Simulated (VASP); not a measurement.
Data:

```
Cs2PtC2
1.0
    5.74876     0.00000     0.00000
   -2.87438     4.97857     0.00000
    0.00000     0.00000     5.25417
Cs Pt C
2 1 2
Direct
  0.33333   0.66667   0.27080
  0.66667   0.33333   0.72920
  0.00000   0.00000   0.00000
  0.00000   0.00000   0.37877
  0.00000   0.00000   0.62123
```

The numbers are results of PBE GGA, VASP's PBE PAW potentials (set 64) (plane waves; VASP 6.6.1), not measurements. Run with 500 eV cut-off, Gaussian smearing of 0.050 eV, potentials Cs_sv Pt C.

Unless said otherwise, spin-orbit coupling is left out, though it shifts the bands of the heavy elements here.

**Question.** Give the energies of bands 10 to 21 at the high-symmetry points, in eV from the valence-band maximum.

**Answer.** 
```tsv
band	Γ	M	K	A	L	H
10	-6.22	-6.16	-6.16	-8.13	-7.87	-7.84
11	-5.27	-5.14	-5.10	-3.88	-3.89	-3.79
12	-2.77	-2.83	-2.71	-3.88	-3.70	-3.79
13	-2.77	-2.57	-2.71	-2.59	-2.47	-2.45
14	-2.46	-2.48	-2.37	-1.80	-1.72	-1.65
15	-2.46	-2.36	-2.37	-1.39	-1.44	-1.43
16	-2.05	-1.58	-1.59	-1.39	-1.44	-1.43
17	-1.38	-1.48	-1.48	-0.06	-0.05	-0.07
18	-1.38	-1.41	-1.48	-0.06	0.00	-0.07
19	2.26	1.86	2.10	1.23	1.28	1.63
20	2.86	2.36	2.10	1.23	2.05	1.63
21	3.74	2.99	3.74	3.52	3.92	4.02
```

The gap is indirect, 1.23 eV, from the valence maximum at L to the conduction minimum at A.

The structure comes from a computed database's Cs2PtC2 entry (P-3m1); how it stands against other phases isn't given here. It was relaxed first.
